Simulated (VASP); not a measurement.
# From one sheet to two: 2H-WTe2 monolayer, part 2 of 5

What are the lattice, gap and band positions of 2H-WTe2 monolayer, and what does a second sheet change?

VASP 6.6.1, plane waves and PAW; the level of theory is named at each step.

So far, gap on the k-mesh (eV): step 2 (relaxing the monolayer) 1.21.

## (4) Vacuum level and density of states

Level of this step: PBE with D3(BJ), no spin polarisation; plane waves and PAW (W, Te) (VASP).

A static run writes the electrostatic potential without exchange and correlation (LVHAR), which is flat in the vacuum and gives the level to count from. The dipole correction cancels the field that unlike faces would set up across the vacuum.

The input, INCAR:

```
SYSTEM = Te2W
PREC = Normal
ENCUT = 350
EDIFF = 1E-06
NELM = 120
ISMEAR = 0
SIGMA = 0.03
LREAL = .FALSE.
ALGO = Fast
GGA = PE
IVDW = 12
NBANDS = 15
LASPH = .TRUE.
LORBIT = 11
LWAVE = .FALSE.
LCHARG = .TRUE.
IDIPOL = 3
LDIPOL = .TRUE.
DIPOL = 0.5 0.5 0.5
LVHAR = .TRUE.
LVACPOTAV = .TRUE.
NEDOS = 1500
LELF = .TRUE.
```

The input, POSCAR:

```
Te2W
1.0
    3.5010827409      0.0000000000      0.0000000000
   -1.7505413705      3.0320265944      0.0000000000
    0.0000000000      0.0000000000     22.0000000000
W Te
1 2
Direct
    0.3333333333      0.6666666667      0.5000000000
    0.6666666667      0.3333333333      0.4171321142
    0.6666666667      0.3333333333      0.5828678858
```

The input, KPOINTS:

```
Automatic mesh
0
Gamma
12 12 1
0 0 0
```

The input, KPOINTS_OPT:

```
Line mode
14
Line-mode
Reciprocal
  0.00000000   0.00000000   0.00000000 GAMMA
  0.50000000   0.00000000   0.00000000 M

  0.50000000   0.00000000   0.00000000 M
  0.33333333   0.33333333   0.00000000 K

  0.33333333   0.33333333   0.00000000 K
  0.00000000   0.00000000   0.00000000 GAMMA
```

PAW data sets: W and Te (PBE family, release 64).

Run with:

```console
> mpirun -np 4 vasp_std
```

Output:

```text
[banner, memory and clock lines left out]
running    4 mpi-ranks, on    1 nodes
 distrk:  each k-point on    4 cores,    1 groups
 distr:  one band on    1 cores,    4 groups

 POSCAR found type information on POSCAR W Te
 POSCAR found :  2 types and       3 ions
 LDA part: xc-table for (Slater+PW92), standard interpolation
|                                                                             |
|           W    W    AA    RRRRR   N    N  II  N    N   GGGG   !!!           |
|           W    W   A  A   R    R  NN   N  II  NN   N  G    G  !!!           |
|           W    W  A    A  R    R  N N  N  II  N N  N  G       !!!           |
|           W WW W  AAAAAA  RRRRR   N  N N  II  N  N N  G  GGG   !            |
|           WW  WW  A    A  R   R   N   NN  II  N   NN  G    G                |
|           W    W  A    A  R    R  N    N  II  N    N   GGGG   !!!           |
|                                                                             |
|     The number of bands has been changed from the values supplied in        |
|     The orbitals not found in the WAVECAR file will be initialized with     |
|     random numbers, which is usually adequate. For correlated               |
|     calculations, however, you should redo the groundstate calculation.     |
|     I found NBANDS = 15. Now, NBANDS = 16.                                  |
|                                                                             |

 POSCAR, INCAR and KPOINTS ok, starting setup
 FFT: planning ... GRIDC
 FFT: planning ... GRID_SOFT
 FFT: planning ... GRID
 WAVECAR not read
 entering main loop
       N       E                     dE             d eps       ncg     rms          rms(c)
DAV:   1     0.895829535283E+02    0.89583E+02   -0.46319E+03   608   0.591E+02
DAV:   2    -0.109680429284E+02   -0.10055E+03   -0.93111E+02   920   0.128E+02
DAV:   3    -0.199681679941E+02   -0.90001E+01   -0.88764E+01   872   0.451E+01
DAV:   4    -0.201950286846E+02   -0.22686E+00   -0.22661E+00   840   0.903E+00
DAV:   5    -0.201993816941E+02   -0.43530E-02   -0.43529E-02   992   0.113E+00    0.199E+01
RMM:   6    -0.196593040921E+02    0.54008E+00   -0.11164E+00   660   0.528E+00    0.859E+00
RMM:   7    -0.195016832565E+02    0.15762E+00   -0.54255E-01   688   0.364E+00    0.425E+00
RMM:   8    -0.194650985013E+02    0.36585E-01   -0.22606E-01   704   0.267E+00    0.577E-01
RMM:   9    -0.194628146719E+02    0.22838E-02   -0.29474E-02   724   0.148E+00    0.985E-01
RMM:  10    -0.194634487594E+02   -0.63409E-03   -0.61847E-03   795   0.390E-01    0.880E-01
RMM:  11    -0.194631585346E+02    0.29022E-03   -0.18011E-03   775   0.219E-01    0.713E-01
RMM:  12    -0.194641532197E+02   -0.99469E-03   -0.40000E-03   718   0.340E-01    0.143E+00
RMM:  13    -0.194763367040E+02   -0.12183E-01   -0.16636E-02   903   0.597E-01    0.308E+00
RMM:  14    -0.194774891709E+02   -0.11525E-02   -0.55854E-04   781   0.144E-01    0.319E+00
RMM:  15    -0.194785605115E+02   -0.10713E-02   -0.19874E-04   759   0.725E-02    0.325E+00
RMM:  16    -0.194790488871E+02   -0.48838E-03   -0.49933E-05   763   0.431E-02    0.332E+00
RMM:  17    -0.194738910680E+02    0.51578E-02   -0.11041E-03  1057   0.170E-01    0.271E+00
RMM:  18    -0.194715229416E+02    0.23681E-02   -0.38789E-04   941   0.959E-02    0.239E+00
RMM:  19    -0.194671042513E+02    0.44187E-02   -0.18312E-03  1101   0.202E-01    0.177E+00
RMM:  20    -0.194635677707E+02    0.35365E-02   -0.44065E-03  1189   0.302E-01    0.944E-01
RMM:  21    -0.194630670190E+02    0.50075E-03   -0.77770E-04  1046   0.133E-01    0.461E-01
RMM:  22    -0.194631339933E+02   -0.66974E-04   -0.13806E-04   865   0.487E-02    0.259E-01
RMM:  23    -0.194631970656E+02   -0.63072E-04   -0.99327E-05   799   0.487E-02    0.734E-02
RMM:  24    -0.194632703741E+02   -0.73308E-04   -0.70570E-05   775   0.393E-02    0.151E-02
RMM:  25    -0.194632989236E+02   -0.28549E-04   -0.72215E-06   742   0.179E-02    0.874E-03
RMM:  26    -0.194633179490E+02   -0.19025E-04   -0.18547E-06   604   0.643E-03    0.506E-03
RMM:  27    -0.194633266623E+02   -0.87133E-05   -0.74296E-07   576   0.446E-03    0.127E-02
RMM:  28    -0.194633293977E+02   -0.27353E-05   -0.29041E-07   519   0.297E-03    0.808E-03
RMM:  29    -0.194633305333E+02   -0.11357E-05   -0.28101E-07   526   0.245E-03    0.303E-03
RMM:  30    -0.194633306103E+02   -0.76982E-07   -0.88049E-08   374   0.164E-03
|                                                                             |
|           W    W    AA    RRRRR   N    N  II  N    N   GGGG   !!!           |
|           W    W   A  A   R    R  NN   N  II  NN   N  G    G  !!!           |
|           W    W  A    A  R    R  N N  N  II  N N  N  G       !!!           |
|           W WW W  AAAAAA  RRRRR   N  N N  II  N  N N  G  GGG   !            |
|           WW  WW  A    A  R   R   N   NN  II  N   NN  G    G                |
|           W    W  A    A  R    R  N    N  II  N    N   GGGG   !!!           |
|                                                                             |
|     Did not find any points to average over, which means that no vacuum     |
|     field-free region was found. Please increase the size of  your cell     |
|     in the dimension of the dipole correction to obtain accurate            |
|     workfunction values.                                                    |
|                                                                             |

   1 F= -.20636752E+02 E0= -.20636752E+02  d E =-.189827E-12
 Start KPOINTS_OPT (optional k-point list driver)
k-point batch [1-19\42]
       N       E                     dE             ncg
DAV:   1     0.183326501083E+03   -0.54818E+04      608
DAV:   2    -0.166263667513E+04   -0.18460E+04      944
DAV:   3    -0.184444847035E+04   -0.18181E+03      864
DAV:   4    -0.184903508964E+04   -0.45866E+01      776
DAV:   5    -0.184915530985E+04   -0.12022E+00      936
DAV:   6    -0.184915704062E+04   -0.17308E-02      816
DAV:   7    -0.184915709002E+04   -0.49397E-04      952
DAV:   8    -0.184915709083E+04   -0.81032E-06      648
[...]
k-point batch [39-42\42]
       N       E                     dE             ncg
DAV:   1     0.638831713211E+04   -0.76817E+02      128
DAV:   2     0.606245480260E+04   -0.32586E+03      168
DAV:   3     0.602065019755E+04   -0.41805E+02      184
DAV:   4     0.601931093743E+04   -0.13393E+01      176
DAV:   5     0.601928501372E+04   -0.25924E-01      176
DAV:   6     0.601928422737E+04   -0.78635E-03      176
DAV:   7     0.601928420177E+04   -0.25600E-04      184
DAV:   8     0.601928420093E+04   -0.84749E-06      176
```

Elapsed: 26 s, on 4 MPI ranks of AMD EPYC 7R43, shared host; peak memory 0.49 GiB.

Parts of OUTCAR (step 4):

```text
The static configuration has the point symmetry D_3h.

 Found     19 irreducible k-points:

   k-points           NKPTS =     19   k-points in BZ     NKDIM =     19   number of bands    NBANDS=     16

   NELECT =      18.0000    total number of electrons

 E-fermi :  -0.7233

 k-point     1 :       0.0000    0.0000    0.0000
  band No.  band energies     occupation
    ...
      5      -2.6195      2.00000
      6      -2.6195      2.00000
      7      -1.6948      2.00000
      8      -1.6948      2.00000
      9      -1.5134      2.00000
     10       2.3740      0.00000
     11       2.3740      0.00000
     12       2.6403      0.00000
     13       2.6403      0.00000
     14       3.0358      0.00000
    ...

 k-point     2 :       0.0833   -0.0000    0.0000
  band No.  band energies     occupation
    ...
      5      -2.8899      2.00000
      6      -2.5315      2.00000
      7      -1.8449      2.00000
      8      -1.7074      2.00000
      9      -1.5127      2.00000
     10       1.9926      0.00000
     11       2.0060      0.00000
     12       2.4262      0.00000
     13       2.4871      0.00000
     14       3.2657      0.00000
    ...

 Edisp (eV)   -1.17342

  Total       0.00092     0.00092    -0.08348    -0.00000     0.00000     0.00000
  in kB       0.00630     0.00630    -0.57274    -0.00000     0.00000     0.00000
  external pressure =       -0.19 kB  Pullay stress =        0.00 kB

 POSITION                                       TOTAL-FORCE (eV/Angst)
 -----------------------------------------------------------------------------------
     -0.00000      2.02135     11.00000        -0.000000      0.000000      0.000000
      1.75054      1.01068      9.17691         0.000000      0.000000      0.004424
      1.75054      1.01068     12.82309         0.000000     -0.000000     -0.004424
 -----------------------------------------------------------------------------------
    total drift:                               -0.000000      0.000000      0.000000

  FREE ENERGIE OF THE ION-ELECTRON SYSTEM (eV)
  ---------------------------------------------------
  free  energy   TOTEN  =       -20.6367515279 eV

  energy  without entropy=      -20.6367515279  energy(sigma->0) =      -20.63675153

 vacuum level on the upper side and lower side of the slab         3.794         3.794

[... 9 parts as in an earlier step ...]

[... 5 further parts left out ...]
```

Numbers from this step:

```yaml
electronic_cycles: 30
fermi_energy: -0.7233 eV
least_gap_on_mesh_and_path: 1.208 eV
least_direct_gap_on_mesh_and_path: 1.208 eV
vacuum_levels: 3.794, 3.794 eV
ionisation_potentials_of_the_upper_and_lower_face: 4.655, 4.655 eV
electron_affinities_of_the_upper_and_lower_face: 3.447, 3.447 eV
```

The electronic bands at the labelled points (eV, zero at the valence-band top; v1 is the highest filled band, c1 the lowest empty one):

```csv
point,v4,v3,v2,v1,c1,c2,c3,c4
Γ,-1.76,-0.83,-0.83,-0.65,3.23,3.23,3.50,3.50
0.54 of the way,-1.85,-1.54,-1.04,-0.99,1.54,2.23,2.53,3.85
M,-2.44,-1.90,-1.02,-0.41,1.85,2.11,2.99,3.46
0.54 of the way,-2.99,-2.62,-1.87,-0.28,1.66,2.44,2.51,3.65
K,-3.31,-3.19,-1.95,0.00,1.21,2.00,2.93,4.19
0.54 of the way,-2.53,-1.57,-1.01,-0.66,1.41,2.07,2.18,3.75
Γ,-1.76,-0.83,-0.83,-0.65,3.23,3.23,3.50,3.50
```

Of the projections kept (W, Te), the largest for each band there; the rest of the weight can lie on other orbitals:

```csv
point,v4,v3,v2,v1,c1,c2,c3,c4
Γ,W 0.79,W 0.76,W 0.76,W 0.87,Te 0.71,Te 0.71,Te 0.69,Te 0.69
M,W 0.63,Te 0.61,W 0.75,Te 0.78,W 0.97,W 0.92,W 0.81,W 0.57
K,Te 0.80,Te 0.60,Te 0.55,W 0.86,W 0.97,W 0.77,W 0.83,W 0.64
Γ,W 0.79,W 0.76,W 0.76,W 0.87,Te 0.71,Te 0.71,Te 0.69,Te 0.69
```

Zero at the Fermi level. Table of planar average of the electrostatic potential by height:

```csv
height (Å),planar average of the electrostatic potential (eV)
0.0,4.52
0.5,4.52
1.0,4.52
1.5,4.52
2.0,4.52
2.5,4.52
3.0,4.52
3.5,4.52
4.0,4.52
4.5,4.52
5.0,4.52
5.5,4.52
6.0,4.51
6.5,4.48
7.0,4.36
7.5,3.89
8.0,2.04
8.5,-6.50
9.0,-17.8
9.5,-16.0
10.0,-5.77
10.5,-5.55
11.0,-7.38
11.5,-5.55
12.0,-5.77
12.5,-16.0
13.0,-17.8
13.5,-6.50
14.0,2.04
14.5,3.89
15.0,4.36
15.5,4.48
16.0,4.51
16.5,4.52
17.0,4.52
17.5,4.52
18.0,4.52
18.5,4.52
19.0,4.52
19.5,4.52
20.0,4.52
20.5,4.52
21.0,4.52
21.5,4.52
```

Density of states in the PAW spheres, an atom over height of the layer and energy from the Fermi level.

Values in states/eV, 22 rows by 3 columns, each cell a mean:
```
0.00 0.00 0.00
0.00 0.04 0.00
0.19 0.89 0.19
0.35 1.67 0.35
0.30 0.97 0.30
0.59 1.44 0.59
0.64 1.25 0.64
0.34 0.75 0.34
0.39 0.97 0.39
0.45 0.83 0.45
0.36 0.60 0.36
0.52 0.83 0.52
0.22 0.30 0.22
0.37 0.55 0.37
0.36 0.54 0.36
0.28 0.47 0.28
0.13 0.21 0.13
0.05 0.08 0.05
0.00 0.00 0.00
0.00 0.00 0.00
0.00 0.00 0.00
0.00 0.00 0.00
```
Columns: height of the layer (Å) from 9.2 to 12.8; rows upwards: energy from the Fermi level (eV) from -7.9 to 0.5.

ELF in the ca plane at fractional y = 0.333, with atoms of Te within 0.2 Å of it. It is the smooth field of the valence electrons, not physical close to the nuclei.

Ten even steps from '0' (0.00) to '9' (0.93), each cell a mean:
```
00000000100002478998887532478889987521000000
00000000000014789998777532577789999742000000
00000000000025799997567522466569999853110000
00000000001225799997677522577679999852110000
00000000001123589998887532578889998632100000
00000000000001246788776422367778764210010000
00000000000000001234443222234443211000000000
00000000000000000122332112123332100000000000
00000000000000123566665322246666542100000000
```
Columns run along c (16.0 Å, from fractional 0.09 to 0.82 of the cell), rows up along a (3.5 Å). Atoms in or near the plane, at fractional coordinates: Te at (0.42, 0.67), Te at (0.58, 0.67).

Valence density in the ca plane at fractional y = 0.333, with atoms of Te within 0.2 Å of it. It is the smooth field of the valence electrons, not physical close to the nuclei.

Values in e/Å³, 5 rows by 16 columns, each cell a mean:
```
 0.00  0.00  0.00  0.00  0.00  0.05  0.37  0.44  0.33  0.28  0.45  0.41  0.09  0.00  0.00  0.00
 0.00  0.00  0.00  0.00  0.00  0.08  0.40 -0.01  0.34  0.28  0.12  0.30  0.14  0.01  0.00  0.00
 0.00  0.00  0.00  0.00  0.00  0.05  0.38  0.42  0.33  0.28  0.44  0.42  0.09  0.00  0.00  0.00
 0.00  0.00  0.00  0.00  0.00  0.02  0.13  0.26  0.27  0.28  0.26  0.16  0.03  0.00  0.00  0.00
 0.00  0.00  0.00  0.00  0.00  0.02  0.11  0.24  0.27  0.28  0.25  0.15  0.03  0.00  0.00  0.00
```
Columns run along c (16.0 Å, from fractional 0.09 to 0.82 of the cell), rows up along a (3.5 Å). Atoms in or near the plane, at fractional coordinates: Te at (0.42, 0.67), Te at (0.58, 0.67).

The map of layer states is cut here 0.5 eV above the Fermi level, so it leaves out the states above that.

The vacuum level lies 4.65 eV above the highest filled level at the upper face; both faces agree, as the slab has next to no dipole.

The program found no field-free point at its default tolerance, but its printed level agrees with the flat part of the planar average.

## (5) The slab in a field, field -0.1

A field across the slab, with the atoms held, gives the electronic response: the dipole changes linearly with the field, and the energy has a linear term from the slab's own dipole and a quadratic one from its polarisability.

Changes to INCAR since step 4:

```diff
@@ -15,3 +15,4 @@
 LWAVE = .FALSE.
-LCHARG = .TRUE.
+LCHARG = .FALSE.
+KPAR = 4
 IDIPOL = 3
@@ -19,5 +20,2 @@
 DIPOL = 0.5 0.5 0.5
-LVHAR = .TRUE.
-LVACPOTAV = .TRUE.
-NEDOS = 1500
-LELF = .TRUE.
+EFIELD = -0.1
```

POSCAR is that of step 4.

KPOINTS is that of step 4.

Run with:

```console
> mpirun -np 4 vasp_std
```

Output:

```text
[... set-up lines as in an earlier step ...]
 entering main loop
       N       E                     dE             d eps       ncg     rms          rms(c)
DAV:   1     0.938052325795E+02    0.93805E+02   -0.47482E+03   570   0.634E+02
DAV:   2    -0.102375916550E+02   -0.10404E+03   -0.98183E+02   881   0.137E+02
DAV:   3    -0.199357995228E+02   -0.96982E+01   -0.95814E+01   794   0.489E+01
DAV:   4    -0.202083143876E+02   -0.27251E+00   -0.27132E+00   776   0.104E+01
DAV:   5    -0.202161530710E+02   -0.78387E-02   -0.78375E-02   885   0.164E+00    0.199E+01
RMM:   6    -0.196605774288E+02    0.55558E+00   -0.11835E+00   626   0.575E+00    0.853E+00
RMM:   7    -0.195004778365E+02    0.16010E+00   -0.60785E-01   624   0.404E+00    0.432E+00
RMM:   8    -0.194667286141E+02    0.33749E-01   -0.24676E-01   651   0.294E+00    0.656E-01
RMM:   9    -0.194643136290E+02    0.24150E-02   -0.33118E-02   669   0.163E+00    0.983E-01
RMM:  10    -0.194650593617E+02   -0.74573E-03   -0.85258E-03   759   0.450E-01    0.784E-01
RMM:  11    -0.194651057495E+02   -0.46388E-04   -0.14438E-03   775   0.228E-01    0.823E-01
RMM:  12    -0.194646353010E+02    0.47045E-03   -0.13751E-03   643   0.180E-01    0.632E-01
RMM:  13    -0.194646978596E+02   -0.62559E-04   -0.24302E-04   695   0.844E-02    0.528E-01
RMM:  14    -0.194651338055E+02   -0.43595E-03   -0.42817E-04   730   0.105E-01    0.526E-01
RMM:  15    -0.194651763403E+02   -0.42535E-04   -0.69449E-05   650   0.614E-02    0.337E-01
RMM:  16    -0.194651545298E+02    0.21810E-04   -0.15725E-04   726   0.594E-02    0.173E-01
RMM:  17    -0.194651270782E+02    0.27452E-04   -0.96794E-05   680   0.462E-02    0.150E-01
RMM:  18    -0.194651375615E+02   -0.10483E-04   -0.13323E-04   746   0.529E-02    0.187E-01
RMM:  19    -0.194651684541E+02   -0.30893E-04   -0.56177E-05   701   0.376E-02    0.197E-01
RMM:  20    -0.194651873397E+02   -0.18886E-04   -0.17444E-05   710   0.201E-02    0.159E-01
RMM:  21    -0.194651896764E+02   -0.23367E-05   -0.28248E-06   548   0.978E-03    0.101E-01
RMM:  22    -0.194651838430E+02    0.58334E-05   -0.37633E-06   563   0.111E-02    0.536E-02
RMM:  23    -0.194651801505E+02    0.36925E-05   -0.63756E-06   647   0.118E-02    0.236E-02
RMM:  24    -0.194651819939E+02   -0.18435E-05   -0.28956E-06   596   0.852E-03    0.806E-03
RMM:  25    -0.194651851475E+02   -0.31535E-05   -0.11629E-06   500   0.501E-03    0.254E-03
RMM:  26    -0.194651861452E+02   -0.99769E-06   -0.16811E-07   407   0.239E-03
   1 F= -.20638607E+02 E0= -.20638607E+02  d E =-.192099E-19
```

Run time: 19 s. Hardware: 4 MPI ranks; peak memory 0.66 GiB; 74 s of CPU time.

OUTCAR, selected parts (step 5):

```text
   NELECT =      18.0000    total number of electrons

 dipolmoment           0.000000      0.000000     -0.037069 electrons x Angstroem

 E-fermi :  -0.6787

 k-point     1 :       0.0000    0.0000    0.0000
  band No.  band energies     occupation
    ...
      5      -2.6201      2.00000
      6      -2.6201      2.00000
      7      -1.6954      2.00000
      8      -1.6954      2.00000
      9      -1.5139      2.00000
     10       2.3732      0.00000
     11       2.3732      0.00000
     12       2.6398      0.00000
     13       2.6398      0.00000
     14       2.9202      0.00000
    ...

 Edisp (eV)   -1.17342

  Total       0.00344     0.00344    -0.08471    -0.00000    -0.00000     0.00000
  in kB       0.02360     0.02360    -0.58115    -0.00000    -0.00000     0.00000
  external pressure =       -0.18 kB  Pullay stress =        0.00 kB

 POSITION                                       TOTAL-FORCE (eV/Angst)
 -----------------------------------------------------------------------------------
     -0.00000      2.02135     11.00000         0.000000      0.000000     -0.013932
      1.75054      1.01068      9.17691         0.000000      0.000000      0.011117
      1.75054      1.01068     12.82309        -0.000000      0.000000      0.002815
 -----------------------------------------------------------------------------------
    total drift:                               -0.000000      0.000000      0.000096

  FREE ENERGIE OF THE ION-ELECTRON SYSTEM (eV)
  ---------------------------------------------------
  free  energy   TOTEN  =       -20.6386070628 eV

  energy  without entropy=      -20.6386070628  energy(sigma->0) =      -20.63860706

 vacuum level on the upper side and lower side of the slab         4.471         2.993

[... 8 parts as in an earlier step ...]

[... 9 further parts left out ...]
```

Numbers from this step:

```yaml
electronic_cycles: 26
fermi_energy: -0.6787 eV
dipole_moment: 0, 0, -0.03707 e·Å
```

VASP counts the dipole in electrons times Å, so a positive number points the physical dipole along −c. A positive EFIELD is likewise a physical field along −c.

Energy at zero smearing: -20.63861 eV.

[end of part 2 of 5]

[Lines on the potential files, build, host, timing and source positions are cut from VASP's logs without a mark.]

[Logs are printed without paths, hosts, clocks, repeated set-up lines and the standing remarks that a program may print on its own settings, such as how far it seeks lower states.]

[Hosts, paths, dates, database ids (printed as entryN), source tags and the programs' standing remarks are cut or masked in the printed files.]

[Runs that stopped without an error message from VASP are left out.]

[In band tables of VASP the shares of atoms and orbitals are scaled to a sum of 1 inside the atoms' spheres.]
